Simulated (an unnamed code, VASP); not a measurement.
# Cross-check of W between VASP and the unnamed code, part 2 of 2

One calculation is typed for both programs; each brings its own data sets. How far apart do they land? The cell is taken from a series of runs on this material, whose earlier steps may have relaxed, scaled, displaced or heated it; both programs get it as it stands.

VASP 6.6.1 and the unnamed code.

So far: The structure; the unnamed code: zone-centre phonons, PBE.

### Step 3. VASP: zone-centre phonons, PBE

Level of this step: PBE; plane waves and PAW (W) (VASP).

The same cell, functional, mesh and smearing now go to VASP, with its own data sets.

Lines of VASP's logs that name or quote its potential files are left out.

File INCAR:

```
SYSTEM = W
PREC = Accurate
ENCUT = 600
EDIFF = 1E-08
NELM = 120
ISMEAR = 1
SIGMA = 0.2
LREAL = .FALSE.
ALGO = Normal
GGA = PE
NBANDS = 15
LASPH = .TRUE.
LORBIT = 11
LWAVE = .FALSE.
LCHARG = .FALSE.
ISIF = 2
IBRION = 8
GGA_COMPAT = .FALSE.
NELMDL = -8
KPAR = 2
```

File POSCAR:

```
W
1.0
    1.5388658068      2.2250915075      0.0000000000
   -1.5388658068      2.2250915075      0.0000000000
    0.0000000000      0.0000000000     32.7519710216
W
3
Direct
    0.0000000000      0.0000000000      0.1986033034
    0.5000000000      0.5000000000      0.2667929510
    0.0000000000      0.0000000000      0.3349825986
```

File KPOINTS:

```
Automatic mesh
0
Gamma
16 16 1
0 0 0
```

PAW data sets: W (PBE family, release 64).

Started as:

```bash
mpirun -np 2 vasp_std
```

Numbers of over 12 decimals in the logs are rounded to 6 here.

The log of the run:

```text
[banner, memory and clock lines left out]
running    2 mpi-ranks, on    1 nodes
 distrk:  each k-point on    1 cores,    2 groups
 distr:  one band on    1 cores,    1 groups

 POSCAR found type information on POSCAR W
 POSCAR found :  1 types and       3 ions
 LDA part: xc-table for (Slater+PW92), standard interpolation
 POSCAR, INCAR and KPOINTS ok, starting setup
 FFT: planning ... GRIDC
 FFT: planning ... GRID_SOFT
 FFT: planning ... GRID
 WAVECAR not read
 entering main loop
       N       E                     dE             d eps       ncg     rms          rms(c)
DAV:   1     0.103742768208E+03    0.10374E+03   -0.63441E+03  2190   0.972E+02
DAV:   2    -0.263718023647E+02   -0.13011E+03   -0.12253E+03  3844   0.179E+02
DAV:   3    -0.381222860204E+02   -0.11750E+02   -0.11480E+02  2995   0.609E+01
DAV:   4    -0.384196044848E+02   -0.29732E+00   -0.29389E+00  3326   0.108E+01
DAV:   5    -0.384275752590E+02   -0.79708E-02   -0.79638E-02  2988   0.149E+00
DAV:   6    -0.384277873105E+02   -0.21205E-03   -0.21201E-03  3484   0.222E-01
DAV:   7    -0.384277923216E+02   -0.50111E-05   -0.50110E-05  3262   0.280E-02
DAV:   8    -0.384277924140E+02   -0.92364E-07   -0.92459E-07  3490   0.323E-03    0.321E+01
DAV:   9    -0.368320489110E+02    0.15957E+01   -0.36877E+00  3181   0.109E+01    0.168E+01
DAV:  10    -0.378632645269E+02   -0.10312E+01   -0.11342E+01  3504   0.209E+01    0.824E+00
DAV:  11    -0.361098116927E+02    0.17535E+01   -0.78469E+00  3648   0.173E+01    0.103E+00
DAV:  12    -0.361499205150E+02   -0.40109E-01   -0.48106E-01  2707   0.370E+00    0.603E-01
DAV:  13    -0.361461667283E+02    0.37538E-02   -0.22842E-02  3327   0.950E-01    0.542E-01
DAV:  14    -0.361482722638E+02   -0.21055E-02   -0.19811E-02  3530   0.805E-01    0.480E-01
[...]
DAV:  27    -0.361442246232E+02   -0.22579E-06   -0.46188E-09  1711   0.393E-04    0.191E-04
DAV:  28    -0.361442248163E+02   -0.19311E-06   -0.14924E-09  1522   0.285E-04    0.653E-05
DAV:  29    -0.361442250218E+02   -0.20550E-06   -0.20337E-09  1607   0.138E-04    0.497E-05
DAV:  30    -0.361442251218E+02   -0.99970E-07   -0.64005E-10  1452   0.913E-05    0.263E-05
DAV:  31    -0.361442251855E+02   -0.63683E-07   -0.19578E-10  1319   0.929E-05    0.718E-05
DAV:  32    -0.361442251963E+02   -0.10785E-07   -0.52364E-12  1291   0.783E-05    0.224E-05
DAV:  33    -0.361442252079E+02   -0.11655E-07    0.95347E-12  1277   0.434E-05    0.140E-05
DAV:  34    -0.361442252144E+02   -0.64738E-08    0.30736E-11  1270   0.286E-05
   1 F= -.36144225E+02 E0= -.36142843E+02  d E =-.414616E-02
 Linear response reoptimize wavefunctions to high precision
DAV:   1    -0.361442252145E+02   -0.12506E-09    0.67638E-11  1347   0.146E-05
DAV:   2    -0.361442252146E+02   -0.47294E-10    0.69498E-11  1291   0.697E-06
 Linear response DOF=           6
 Linear response progress:
  Degree of freedom:   1/  6
       N       E                     dE             d eps       ncg     rms          rms(c)
RMM:   1    -0.108620487755E+00   -0.10862E+00   -0.78517E-02  3407   0.180E+00
RMM:   2    -0.108629472388E+00   -0.89846E-05   -0.11651E-03  3367   0.235E-01    0.153E-01
RMM:   3    -0.107641814536E+00    0.98766E-03   -0.41838E-04  3459   0.116E-01    0.891E-02
RMM:   4    -0.107140773004E+00    0.50104E-03   -0.54237E-04  3395   0.136E-01    0.218E-02
RMM:   5    -0.107173860787E+00   -0.33088E-04   -0.39232E-05  4000   0.269E-02    0.283E-02
RMM:   6    -0.107167220263E+00    0.66405E-05   -0.11835E-05  3766   0.162E-02    0.201E-03
RMM:   7    -0.107166436299E+00    0.78396E-06   -0.12857E-06  4112   0.468E-03    0.148E-03
RMM:   8    -0.107164900564E+00    0.15357E-05   -0.24387E-07  3938   0.192E-03    0.554E-04
RMM:   9    -0.107161895233E+00    0.30053E-05    0.31714E-08  4013   0.766E-04    0.139E-04
RMM:  10    -0.107161436149E+00    0.45908E-06    0.27726E-08  4340   0.226E-04    0.811E-05
RMM:  11    -0.107161432060E+00    0.40898E-08    0.22028E-08  3926   0.125E-04    0.301E-05
 first order change of Fermi-energy  -0.16524E-02
 force on displaced ion       1 direction 1 :  -2.397   0.000   0.005
 Linear response progress:
  Degree of freedom:   2/  6
       N       E                     dE             d eps       ncg     rms          rms(c)
RMM:   1    -0.106991876220E+00   -0.10699E+00   -0.79056E-02  3448   0.183E+00
RMM:   2    -0.106581904117E+00    0.40997E-03   -0.11102E-03  3388   0.235E-01    0.157E-01
RMM:   3    -0.105483128865E+00    0.10988E-02   -0.41390E-04  3470   0.117E-01    0.901E-02
RMM:   4    -0.105207690120E+00    0.27544E-03   -0.63934E-04  3770   0.145E-01    0.834E-02
RMM:   5    -0.104842877349E+00    0.36481E-03   -0.85601E-05  3711   0.461E-02    0.162E-02
RMM:   6    -0.104831185892E+00    0.11691E-04   -0.10190E-05  3928   0.138E-02    0.219E-03
RMM:   7    -0.104828676200E+00    0.25097E-05   -0.12636E-06  4097   0.393E-03    0.146E-03
RMM:   8    -0.104827420587E+00    0.12556E-05    0.93063E-08  3993   0.180E-03    0.822E-04
RMM:   9    -0.104824745969E+00    0.26746E-05   -0.83656E-07  3869   0.928E-04    0.261E-04
RMM:  10    -0.104824388393E+00    0.35758E-06   -0.10431E-07  4268   0.273E-04    0.875E-05
RMM:  11    -0.104823956728E+00    0.43166E-06    0.39387E-08  3882   0.125E-04    0.171E-05
RMM:  12    -0.104823978204E+00   -0.21475E-07    0.47375E-09  4443   0.445E-05    0.807E-06
RMM:  13    -0.104823975807E+00    0.23970E-08    0.19203E-08  3936   0.265E-05    0.259E-06
 first order change of Fermi-energy  -0.27108E-02
 force on displaced ion       1 direction 2 :   0.000  -2.774   0.009
 Linear response progress:
  Degree of freedom:   3/  6
       N       E                     dE             d eps       ncg     rms          rms(c)
RMM:   1    -0.164494182866E+00   -0.16449E+00   -0.84662E-02  3495   0.179E+00
RMM:   2    -0.162632965213E+00    0.18612E-02   -0.18154E-03  3380   0.308E-01    0.270E-01
RMM:   3    -0.162683580676E+00   -0.50615E-04   -0.21169E-03  3675   0.213E-01    0.208E-01
RMM:   4    -0.162467221119E+00    0.21636E-03   -0.16998E-03  3613   0.196E-01    0.141E-01
RMM:   5    -0.162526602804E+00   -0.59382E-04   -0.31763E-04  3375   0.989E-02    0.320E-02
RMM:   6    -0.162671421803E+00   -0.14482E-03   -0.13387E-04  3954   0.480E-02    0.628E-02
RMM:   7    -0.162428249698E+00    0.24317E-03   -0.65884E-05  3803   0.364E-02    0.583E-03
RMM:   8    -0.162406198801E+00    0.22051E-04   -0.38579E-06  3955   0.933E-03    0.265E-03
RMM:   9    -0.162404489924E+00    0.17089E-05   -0.45814E-07  4012   0.269E-03    0.123E-03
RMM:  10    -0.162401988175E+00    0.25017E-05   -0.18396E-07  3934   0.113E-03    0.275E-04
RMM:  11    -0.162402114601E+00   -0.12643E-06   -0.18939E-07  4333   0.391E-04    0.115E-04
RMM:  12    -0.162401423481E+00    0.69112E-06    0.13725E-07  3796   0.211E-04    0.727E-05
RMM:  13    -0.162401021308E+00    0.40217E-06    0.30302E-08  3993   0.230E-04    0.422E-05
RMM:  14    -0.162400666829E+00    0.35448E-06    0.12703E-07  4047   0.175E-04    0.183E-05
RMM:  15    -0.162400681707E+00   -0.14878E-07   -0.67905E-09  4013   0.631E-05    0.123E-05
RMM:  16    -0.162400696658E+00   -0.14951E-07    0.60030E-09  4040   0.538E-05    0.770E-06
RMM:  17    -0.162400721085E+00   -0.24428E-07    0.18055E-08  4045   0.473E-05    0.367E-06
RMM:  18    -0.162400716086E+00    0.49989E-08   -0.59802E-09  4067   0.195E-05    0.207E-06
 first order change of Fermi-energy   0.24914E+00
 force on displaced ion       1 direction 3 :   0.000  -0.000  -7.974
 Linear response progress:
  Degree of freedom:   4/  6
       N       E                     dE             d eps       ncg     rms          rms(c)
RMM:   1    -0.107715788595E+00   -0.10772E+00   -0.74562E-02  3892   0.175E+00
RMM:   2    -0.107739110759E+00   -0.23322E-04   -0.15113E-03  3415   0.280E-01    0.163E-01
RMM:   3    -0.107072420314E+00    0.66669E-03   -0.36990E-04  3566   0.102E-01    0.956E-02
RMM:   4    -0.106888106092E+00    0.18431E-03   -0.41381E-04  3367   0.119E-01    0.167E-02
RMM:   5    -0.106945269802E+00   -0.57164E-04   -0.24026E-05  3953   0.187E-02    0.558E-03
RMM:   6    -0.106945259231E+00    0.10572E-07   -0.24982E-06  3739   0.748E-03    0.146E-03
RMM:   7    -0.106942663430E+00    0.25958E-05   -0.20977E-07  3865   0.208E-03    0.570E-04
RMM:   8    -0.106939027154E+00    0.36363E-05   -0.29072E-08  3948   0.755E-04    0.121E-04
RMM:   9    -0.106938963433E+00    0.63721E-07   -0.74473E-09  4154   0.194E-04    0.650E-05
RMM:  10    -0.106938913540E+00    0.49893E-07   -0.13872E-08  4125   0.708E-05    0.544E-06
RMM:  11    -0.106938948149E+00   -0.34608E-07   -0.19113E-08  4233   0.256E-05    0.214E-06
RMM:  12    -0.106938944884E+00    0.32648E-08   -0.14665E-09  4040   0.127E-05    0.128E-06
 first order change of Fermi-energy   0.33973E-02
 force on displaced ion       2 direction 1 :  -5.617   0.000   0.000
 Linear response progress:
  Degree of freedom:   5/  6
       N       E                     dE             d eps       ncg     rms          rms(c)
RMM:   1    -0.104180415959E+00   -0.10418E+00   -0.72484E-02  3799   0.174E+00
RMM:   2    -0.103638073138E+00    0.54234E-03   -0.13972E-03  3426   0.277E-01    0.153E-01
RMM:   3    -0.102732208846E+00    0.90586E-03   -0.36287E-04  3435   0.104E-01    0.886E-02
RMM:   4    -0.102222480245E+00    0.50973E-03   -0.46509E-04  3268   0.124E-01    0.155E-02
RMM:   5    -0.102233588654E+00   -0.11108E-04   -0.18574E-05  3892   0.171E-02    0.229E-03
RMM:   6    -0.102232019633E+00    0.15690E-05   -0.96109E-07  3754   0.443E-03    0.107E-03
RMM:   7    -0.102230796744E+00    0.12229E-05   -0.10452E-07  3854   0.141E-03    0.578E-04
RMM:   8    -0.102227499340E+00    0.32974E-05   -0.15616E-08  3893   0.594E-04    0.104E-04
RMM:   9    -0.102227584776E+00   -0.85436E-07   -0.50504E-09  4129   0.167E-04    0.427E-05
RMM:  10    -0.102227607154E+00   -0.22377E-07   -0.15944E-09  3967   0.716E-05    0.151E-05
RMM:  11    -0.102227669506E+00   -0.62353E-07   -0.16095E-08  4181   0.257E-05    0.637E-06
RMM:  12    -0.102227677116E+00   -0.76100E-08   -0.10424E-08  3949   0.143E-05    0.114E-06
 first order change of Fermi-energy   0.48516E-03
 force on displaced ion       2 direction 2 :   0.000  -5.839   0.000
 Linear response progress:
  Degree of freedom:   6/  6
       N       E                     dE             d eps       ncg     rms          rms(c)
RMM:   1    -0.170348332060E+00   -0.17035E+00   -0.47742E-02  4288   0.191E+00
RMM:   2    -0.169565201818E+00    0.78313E-03   -0.33787E-03  3419   0.442E-01    0.316E-01
RMM:   3    -0.182824575613E+00   -0.13259E-01   -0.86632E-03  4086   0.379E-01    0.562E-01
RMM:   4    -0.168463876335E+00    0.14361E-01   -0.54250E-03  3988   0.300E-01    0.198E-01
RMM:   5    -0.168592215182E+00   -0.12834E-03   -0.43123E-04  3372   0.126E-01    0.422E-02
RMM:   6    -0.168624000744E+00   -0.31786E-04   -0.45588E-05  3862   0.293E-02    0.948E-03
RMM:   7    -0.168617980176E+00    0.60206E-05   -0.58935E-06  3727   0.139E-02    0.390E-03
RMM:   8    -0.168612854783E+00    0.51254E-05   -0.89976E-07  4046   0.366E-03    0.146E-03
RMM:   9    -0.168611668038E+00    0.11867E-05    0.14822E-06  3753   0.168E-03    0.617E-04
RMM:  10    -0.168610699695E+00    0.96834E-06   -0.48188E-07  3861   0.120E-03    0.560E-04
RMM:  11    -0.168609817715E+00    0.88198E-06   -0.84995E-07  3903   0.131E-03    0.201E-04
RMM:  12    -0.168609937005E+00   -0.11929E-06   -0.45879E-08  3881   0.434E-04    0.135E-04
RMM:  13    -0.168610354681E+00   -0.41768E-06   -0.19094E-07  4005   0.416E-04    0.804E-05
RMM:  14    -0.168610357514E+00   -0.28327E-08   -0.26543E-08  4040   0.354E-04    0.523E-05
 first order change of Fermi-energy   0.22578E-04
 force on displaced ion       2 direction 3 :   0.000  -0.000 -14.767
 Linear response finished
```

Hardware: 2 MPI ranks of Intel Xeon 6975P-C (Granite Rapids), shared host.

Parts of OUTCAR (step 3):

```text
ion  position               nearest neighbor table
   1  0.000  0.000  0.199-   2 2.71   2 2.71   2 3.15   2 3.15
   2  0.500  0.500  0.267-   1 2.71   3 2.71   1 2.71   3 2.71   1 3.15   3 3.15   1 3.15   3 3.15

  LATTYP: Found a base centered orthorhombic cell.
 ALAT       =     3.0777316136
 B/A-ratio  =     1.4459295266
 C/A-ratio  =    10.6415942433

 Subroutine GETGRP returns: Found  8 space group operations
 (whereof  4 operations were pure point group operations)

The static configuration has the point symmetry C_2v.
 The point group associated with its full space group is D_2h.

 Found     73 irreducible k-points:

   k-points           NKPTS =     73   k-points in BZ     NKDIM =     73   number of bands    NBANDS=     15

   dimension x,y,z NGX =    24 NGY =   24 NGZ =  270
   dimension x,y,z NGXF=    48 NGYF=   48 NGZF=  540

   ENCUT  =  600.0 eV  44.10 Ry    6.64 a.u.   5.40  5.40 65.41*2*pi/ulx,y,z

   NELECT =      18.0000    total number of electrons

 k-points in reciprocal lattice and weights: Automatic mesh
   0.00000000  0.00000000  0.00000000       0.004
   0.06250000  0.00000000  0.00000000       0.016
   0.12500000  0.00000000  0.00000000       0.016
   0.18750000 -0.00000000  0.00000000       0.016
   0.25000000  0.00000000  0.00000000       0.016
   0.31250000  0.00000000  0.00000000       0.016
   0.37500000 -0.00000000  0.00000000       0.016
   0.43750000  0.00000000  0.00000000       0.016
   0.50000000  0.00000000  0.00000000       0.008
[...]
-0.43750000  0.43750000  0.00000000       0.008
   0.50000000  0.50000000  0.00000000       0.004

 average (electrostatic) potential at core
       1 -47.7195       2 -47.8477       3 -47.7195

  Total       -0.9905806     -1.1096490     -0.7971342      0.0000000      0.0000000      0.0000000
  in kB       -7.0759435     -7.9264757     -5.6941117      0.0000000      0.0000000      0.0000000
  external PRESSURE =      -6.8988437 kB  Pullay stress =       0.0000000 kB

  energy-cutoff  :      600.00
  volume of cell :      224.29
      direct lattice vectors                 reciprocal lattice vectors
     1.538865807  2.225091508  0.000000000     0.324914621  0.224709859  0.000000000
    -1.538865807  2.225091508  0.000000000    -0.324914621  0.224709859  0.000000000
     0.000000000  0.000000000 32.751971022     0.000000000  0.000000000  0.030532514

 POSITION                                       TOTAL-FORCE (eV/Angst)
 -----------------------------------------------------------------------------------
      0.00000      0.00000      6.50465         0.000000      0.000000      0.176506
      0.00000      2.22509      8.73799         0.000000      0.000000     -0.000000
      0.00000      0.00000     10.97134         0.000000     -0.000000     -0.176506
 -----------------------------------------------------------------------------------
    total drift:                                0.000000     -0.000000     -0.000004

 Eigenvectors and eigenvalues of the dynamical matrix
 ----------------------------------------------------

   1 f  =    5.426606 THz    34.096370 2PiTHz  181.012085 cm-1    22.442628 meV
             X         Y         Z           dx          dy          dz
      0.000000  0.000000  6.504650    -0.000000   -0.000000    0.408287
      0.000000  2.225092  8.737995     0.000000    0.000000   -0.816458
      0.000000  0.000000 10.971340    -0.000000   -0.000000    0.408287

   2 f  =    3.412284 THz    21.440012 2PiTHz  113.821540 cm-1    14.112066 meV
             X         Y         Z           dx          dy          dz
      0.000000  0.000000  6.504650    -0.000000    0.408285   -0.000000
      0.000000  2.225092  8.737995     0.000000   -0.816460    0.000000
      0.000000  0.000000 10.971340    -0.000000    0.408285    0.000000

   3 f  =    3.373941 THz    21.199095 2PiTHz  112.542547 cm-1    13.953491 meV
             X         Y         Z           dx          dy          dz
      0.000000  0.000000  6.504650    -0.000000    0.000000    0.707107
      0.000000  2.225092  8.737995     0.000000   -0.000000    0.000000
      0.000000  0.000000 10.971340    -0.000000    0.000000   -0.707107

   4 f  =    3.346931 THz    21.029385 2PiTHz  111.641588 cm-1    13.841787 meV
             X         Y         Z           dx          dy          dz
      0.000000  0.000000  6.504650    -0.408320   -0.000000   -0.000000
      0.000000  2.225092  8.737995     0.816424    0.000000    0.000000
      0.000000  0.000000 10.971340    -0.408320   -0.000000    0.000000

   5 f  =    1.869031 THz    11.743467 2PiTHz   62.344159 cm-1     7.729687 meV
             X         Y         Z           dx          dy          dz
      0.000000  0.000000  6.504650    -0.000000    0.707107   -0.000000
      0.000000  2.225092  8.737995    -0.000000    0.000000   -0.000000
      0.000000  0.000000 10.971340     0.000000   -0.707107   -0.000000

   6 f  =    1.623849 THz    10.202947 2PiTHz   54.165787 cm-1     6.715699 meV
             X         Y         Z           dx          dy          dz
      0.000000  0.000000  6.504650     0.707107    0.000000    0.000000
      0.000000  2.225092  8.737995     0.000000   -0.000000    0.000000
      0.000000  0.000000 10.971340    -0.707107   -0.000000    0.000000

   7 f/i=    0.000218 THz     0.001369 2PiTHz    0.007267 cm-1     0.000901 meV
             X         Y         Z           dx          dy          dz
      0.000000  0.000000  6.504650    -0.000000    0.577324    0.000000
      0.000000  2.225092  8.737995    -0.000000    0.577402    0.000000
      0.000000  0.000000 10.971340    -0.000000    0.577324    0.000000

   8 f/i=    0.000365 THz     0.002294 2PiTHz    0.012177 cm-1     0.001510 meV
             X         Y         Z           dx          dy          dz
      0.000000  0.000000  6.504650    -0.000000   -0.000000    0.577323
      0.000000  2.225092  8.737995    -0.000000   -0.000000    0.577405
      0.000000  0.000000 10.971340    -0.000000   -0.000000    0.577323

   9 f/i=    0.000418 THz     0.002629 2PiTHz    0.013959 cm-1     0.001731 meV
             X         Y         Z           dx          dy          dz
      0.000000  0.000000  6.504650    -0.577299   -0.000000   -0.000000
      0.000000  2.225092  8.737995    -0.577452   -0.000000   -0.000000
      0.000000  0.000000 10.971340    -0.577299   -0.000000   -0.000000

 ELASTIC MODULI CONTR FROM IONIC RELAXATION (kBar)
 Direction    XX          YY          ZZ          XY          YZ          ZX
 --------------------------------------------------------------------------------
 XX        -216.8264   -223.2883   -366.6943      0.0000      0.0000      0.0000
 YY        -223.2883   -229.9427   -377.6226      0.0000      0.0000      0.0000
 ZZ        -366.6943   -377.6226   -620.1493      0.0000      0.0000      0.0000
 XY           0.0000      0.0000      0.0000      0.0000      0.0000      0.0000
 YZ           0.0000      0.0000      0.0000      0.0000   -172.8551     -0.0000
 ZX           0.0000      0.0000      0.0000      0.0000     -0.0000    -53.4889
 --------------------------------------------------------------------------------
```

The data set W keeps the semicore shell frozen, which is cheaper and a little less accurate.

### Step 4. Comparison

Known differences besides the potentials themselves: the unnamed code cuts the interaction across the vacuum, VASP repeats the sheet without a dipole correction; the data sets hold 42 valence electrons in the unnamed code (on its PAW soft_1 files) and 18 in VASP; the cutoff is 420 eV in the unnamed code and 600 eV in VASP. Total energies have different zeros and are not compared.

Compared:

```
             quantity  unnamed  VASP  difference
optical mode 1 (cm⁻¹)    57.0   54.2     +5.18 %
optical mode 2 (cm⁻¹)    60.5   62.3     -2.94 %
optical mode 3 (cm⁻¹)   113.5  111.6     +1.64 %
optical mode 4 (cm⁻¹)   114.6  112.5     +1.81 %
optical mode 5 (cm⁻¹)   117.2  113.8     +2.95 %
optical mode 6 (cm⁻¹)   188.0  181.0     +3.88 %
```

Modes are paired by rising frequency, not by their patterns, so a pair may set unlike modes beside each other; they are those without the splitting of longitudinal modes. Where the cell holds vacuum, a pressure given here is an average over it and none of the material.

### Step 5. What came out

| Item | Value |
| --- | --- |
| r.m.s. difference of the optical zone-centre modes, each program's sorted by frequency (zone-centre phonons, PBE) | 3.6 cm⁻¹ |
| difference in optical mode 1 (zone-centre phonons, PBE) | +5.2 % |

What this shows: The r.m.s. difference of the optical zone-centre modes, each program's sorted by frequency is 3.6 cm⁻¹ (zone-centre phonons, PBE). The data sets hold unlike numbers of valence electrons (42 in the unnamed code and 18 in VASP), so part of the differences may come from the potentials. Among the rows given in per cent, the largest difference of the zone-centre phonons, PBE pair is in optical mode 1, +5.2 %. Such differences can come from data sets, numerical settings and the points named under the comparisons, not from the functional's error against experiment.

[Lines on the potential files, build, host, timing and source positions are cut from VASP's logs without a mark.]

[Logs are printed without paths, hosts, clocks, repeated set-up lines and the standing remarks that a program may print on its own settings, such as how far it seeks lower states.]

[Hosts, paths, dates, database ids (printed as entryN), source tags and the programs' standing remarks are cut or masked in the printed files.]

[VASP runs that did not converge can be left out without a line of their own.]
